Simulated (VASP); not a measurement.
# ZnIr (P-6m2) in VASP: notebook, part 3 of 3

VASP 6.6.1. The steps go on from the part before.

### Step 6. Electric field gradients, PBEsol

This run uses another cell than the first one, of 13.91 Å³/atom.

The input, INCAR:

```
PREC = Accurate
ENCUT = 520
EDIFF = 1E-8
ISMEAR = -1
SIGMA = 0.05
LREAL = F
LASPH = T
NELM = 100
ALGO = Normal
ISIF = 2
LWAVE = F
LCHARG = F
GGA = PS
LEFG = T
NBANDS = 18
```

The input, KPOINTS:

```
regular mesh
0
Gamma
  15 15 9
```

The input, POSCAR:

```
ZnIr
1.0
    2.7748519876      0.0000000000      0.0000000000
   -1.3874259938      2.4030923130      0.0000000000
    0.0000000000      0.0000000000      4.1708488715
Zn Ir
1 1
Direct
    0.6666666667      0.3333333333      0.5000000000
    0.0000000000      0.0000000000      0.0000000000
```

Potentials or basis: VASP PAW PBE potentials, release 64 (Zn, Ir).

On the command line:

```sh
$ cat potpaw_PBE.64/Zn/POTCAR potpaw_PBE.64/Ir/POTCAR > POTCAR
$ mpirun -np 1 vasp_std > vasp.out
```

OUTCAR:

```text
PREC = Accurate
   ENCUT = 520
   EDIFF = 1E-8
   ISMEAR = -1
   LREAL = F
   LASPH = T
   NELM = 100
   ISIF = 2
   GGA = PS

 ion  position               nearest neighbor table
   1  0.667  0.333  0.500-   2 2.63   2 2.63   2 2.63   2 2.63   2 2.63   2 2.63
   2  0.000  0.000  0.000-   1 2.63   1 2.63   1 2.63   1 2.63   1 2.63   1 2.63

  LATTYP: Found a hexagonal cell.
 ALAT       =     2.7748519876
 C/A-ratio  =     1.5030887738

  Lattice vectors:

 A1 = (   2.7748519876,   0.0000000000,   0.0000000000)
 A2 = (  -1.3874259938,   2.4030923130,   0.0000000000)
 A3 = (   0.0000000000,   0.0000000000,   4.1708488715)

Analysis of symmetry for initial positions (statically):
=====================================================================
 Subroutine PRICEL returns:
 Original cell was already a primitive cell.

 Routine SETGRP: Setting up the symmetry group for a
 hexagonal supercell.

 Subroutine GETGRP returns: Found 12 space group operations
 (whereof 12 operations were pure point group operations)
 out of a pool of 24 trial point group operations.

The static configuration has the point symmetry D_3h.

Analysis of symmetry for dynamics (positions and initial velocities):
=====================================================================
 Subroutine PRICEL returns:
 Original cell was already a primitive cell.

 Routine SETGRP: Setting up the symmetry group for a
 hexagonal supercell.

 Subroutine GETGRP returns: Found 12 space group operations
 (whereof 12 operations were pure point group operations)
 out of a pool of 24 trial point group operations.

The dynamic configuration has the point symmetry D_3h.

 Subroutine INISYM returns: Found 12 space group operations
 (whereof 12 operations are pure point group operations),
 and found     1 'primitive' translations

----------------------------------------------------------------------------------------

                                     Primitive cell

  volume of cell :      27.8122

  direct lattice vectors                    reciprocal lattice vectors
     2.774851988  0.000000000  0.000000000     0.360379582  0.208065249  0.000000000
    -1.387425994  2.403092313  0.000000000     0.000000000  0.416130498  0.000000000
     0.000000000  0.000000000  4.170848871     0.000000000  0.000000000  0.239759347

  length of vectors
     2.774851988  2.774851988  4.170848871     0.416130498  0.416130498  0.239759347

  position of ions in fractional coordinates (direct lattice)
     0.666666667  0.333333333  0.500000000
     0.000000000  0.000000000  0.000000000

  ion indices of the primitive-cell ions
   primitive index   ion index
                 1           1
                 2           2

----------------------------------------------------------------------------------------

 KPOINTS: regular mesh

Automatic generation of k-mesh.
[... 65 lines left out ...]
   NELM   =    100;   NELMIN=  2; NELMDL= -5     # of ELM steps
   EDIFF  = 0.1E-07   stopping-criterion for ELM
   LREAL  =      F    real-space projection
   EDIFFG = 0.1E-06   stopping-criterion for IOM
   NSW    =      0    number of steps for IOM
   IBRION =     -1    ionic relax: 0-MD 1-quasi-New 2-CG
   NFREE  =      0    steps in history (QN), initial steepest desc. (CG)
   ISIF   =      2    stress and relaxation
   ISYM   =      2    0-nonsym 1-usesym 2-fastsym
   POTIM  = 0.5000    time-step for ionic-motion
   TEBEG  =    0.0;   TEEND  =   0.0 temperature during run
   PSTRESS=    0.0 pullay stress
   NELECT =      21.0000    total number of electrons
   NUPDOWN=      -1.0000    fix difference up-down
   EMIN   =  10.00;   EMAX   =-10.00  energy-range for DOS
   EFERMI =   0.00;   METHOD = LEGACY
   ISMEAR =    -1;   SIGMA  =   0.05  broadening in eV -4-tet -1-fermi 0-gaus
   EFERMI_NEDOS =   21; number of points for ismear=-14 and -15
   IALGO  =     38    algorithm
   IMIX   =      4    mixing-type and parameters
     AMIX     =   0.40;   BMIX     =  1.00
     AMIX_MAG =   1.60;   BMIX_MAG =  1.00
  volume/ion in A,a.u.               =      13.91        93.84
  Fermi-wavevector in a.u.,A,eV,Ry     =   1.490744  2.817097 30.236460  2.222317
  Thomas-Fermi vector in A             =   2.603487
   LORBIT       =      0    0 simple, 1 ext, 2 COOP (PROOUT), +10 PAW based schemes
   GGA     = PS    functional components
   LHFCALC =     F    Hartree Fock is set to
   AEXX    =    0.0000 exact exchange contribution
   IVDW    =     0    specifies the selected vdW correction
   LEPSILON=     F    determine dielectric tensor
   LRPA    =     F    only Hartree local field effects (RPA)
 non-spin polarized calculation
  energy-cutoff  :      520.00
  volume of cell :       27.81
 maximum number of plane-waves:       766
 NGX is ok and might be reduce to    24
   NGX = 11   NGY = 11   NGZ = 15

 number of electron      20.9999994 magnetization

 Free energy of the ion-electron system (eV)
  ---------------------------------------------------
  ext. energy  EPLUGINS =         0.00000000
  ---------------------------------------------------
  free energy    TOTEN  =       -11.73828081 eV

  energy without entropy =      -11.72608504  energy(sigma->0) =      -11.73218293

 E-fermi :   6.2895     XC(G=0): -13.2088

 val. band max:        6.2839863080   @ k =   0.1333   0.0667   0.3333
 cond. band min:       6.2958672017   @ k =   0.2000   0.0000   0.3333
 fundamental gap:      0.0118808937
 Fermi energy:         6.2894960841

 k-point     1 :       0.0000    0.0000    0.0000
  band No.  band energies     occupation
      1      -4.2346      2.00000
      2      -1.5430      2.00000
      3      -0.7670      2.00000
      4      -0.7670      2.00000
      5      -0.4231      2.00000
      6      -0.4231      2.00000
[... 481 lines left out ...]
      5      -0.5567      2.00000
      6       1.6955      2.00000
[... 10 lines left out ...]
     17      19.3441      0.00000
     18      21.9140      0.00000

 [... further k-points ...]
[... 5 lines left out ...]
  --------------------------------------------------------------------------------------
  -------------------------------------------------------------------------------------
  Total       -0.5260347     -0.5260347     -0.4859408      0.0000000      0.0000000      0.0000000
  in kB      -30.3033196    -30.3033196    -27.9936302      0.0000000      0.0000000      0.0000000
  external PRESSURE =     -29.5334232 kB  Pullay stress =       0.0000000 kB

 VOLUME and BASIS-vectors are now :
 -----------------------------------------------------------------------------
  energy-cutoff  :      520.00
  volume of cell :       27.81
      direct lattice vectors                 reciprocal lattice vectors
     2.774851988  0.000000000  0.000000000     0.360379582  0.208065249  0.000000000
    -1.387425994  2.403092313  0.000000000     0.000000000  0.416130498  0.000000000
     0.000000000  0.000000000  4.170848871     0.000000000  0.000000000  0.239759347

 POSITION                                       TOTAL-FORCE (eV/Angst)
 -----------------------------------------------------------------------------------
      1.38743      0.80103      2.08542        -0.000000      0.000000      0.000000
      0.00000      0.00000      0.00000         0.000000     -0.000000      0.000000
 -----------------------------------------------------------------------------------
    total drift:                               -0.000000      0.000000      0.000000

  FREE ENERGIE OF THE ION-ELECTRON SYSTEM (eV)
  ---------------------------------------------------
  free  energy   TOTEN  =       -11.7382808136 eV

  energy  without entropy=      -11.7260850427  energy(sigma->0) =      -11.73218293

 Electric field gradients (V/A^2)
---------------------------------------------------------------------
 ion       V_xx      V_yy      V_zz      V_xy      V_xz      V_yz
---------------------------------------------------------------------
   1      31.580    31.576   -63.156    -0.004     0.000    -0.000
   2     -21.559   -21.559    43.118    -0.000     0.000     0.000
---------------------------------------------------------------------

 Electric field gradients after diagonalization (V/A^2)
 (convention: |V_zz| > |V_xx| > |V_yy|)
----------------------------------------------------------------------
 ion       V_xx      V_yy      V_zz     asymmetry (V_yy - V_xx)/ V_zz
----------------------------------------------------------------------
   1      31.582    31.574   -63.156       0.000
   2     -21.559   -21.559    43.118       0.000
----------------------------------------------------------------------

           NMR quadrupolar parameters

 Cq : quadrupolar parameter    Cq=e*Q*V_zz/h
 eta: asymmetry parameters     (V_yy - V_xx)/ V_zz
 Q  : nuclear electric quadrupole moment in mb (millibarn)
----------------------------------------------------------------------
 ion       Cq(MHz)       eta       Q (mb)
----------------------------------------------------------------------
   1      -0.153       0.000       1.000
   2       0.104       0.000       1.000
----------------------------------------------------------------------
```

It took 24 s on 1 thread of Intel Xeon 6975P-C (Granite Rapids), shared host; peak memory 0.2 GiB.

What came out:

* Free energy: -11.7383 eV
* Pressure: -3.0 GPa
* Band gap on the k mesh: zero (an odd number of electrons leaves a band half filled)
* Largest electric field gradient by atom: Zn -63.2; Ir +43.1 V/Å²

Stress tensor (GPa, compression positive):
```
-3.03  0.00  0.00
 0.00 -3.03  0.00
 0.00  0.00 -2.80
```

Electric field gradients, principal values (V/Å²):
```csv
atom,least,middle,greatest (by size)
1 Zn,31.574,31.582,-63.156
2 Ir,-21.559,-21.559,43.118
```

Caveat: without QUAD_EFG the Cq values of the log hold for a quadrupole moment of 1 mb, not for the nuclei; the PAW data sets were made with another functional, which shifts forces and pressure a little; spin-orbit coupling is left out, which moves the levels of the heavy elements.

### Step 7. The runs side by side

```tsv
cell	gap on the mesh (eV)	pressure (GPa)
a = 2.342, b = 2.342, c = 3.514 Å, angles 90.0, 90.0, 120.0°, 2 atoms	none	401.9
a = 2.521, b = 2.521, c = 3.790 Å, angles 90.0, 90.0, 120.0°, 2 atoms	none	129.9
a = 2.678, b = 2.678, c = 4.030 Å, angles 90.0, 90.0, 120.0°, 2 atoms	none	27.9
a = 2.775, b = 2.775, c = 4.171 Å, angles 90.0, 90.0, 120.0°, 2 atoms	none	-3.0
```

Alike in all rows: task electric field gradients; level PBEsol; potentials or basis VASP PAW PBE potentials, release 64 (Zn, Ir); no spin polarisation; k mesh 15 × 15 × 9; cutoff (eV) 520; smearing fermi-dirac 0.05 eV.

Caveats: the PAW data sets were made with another functional, which shifts forces and pressure a little; spin-orbit coupling is left out, which moves the levels of the heavy elements.

Absolute energies hang on the potentials; compare differences alone.
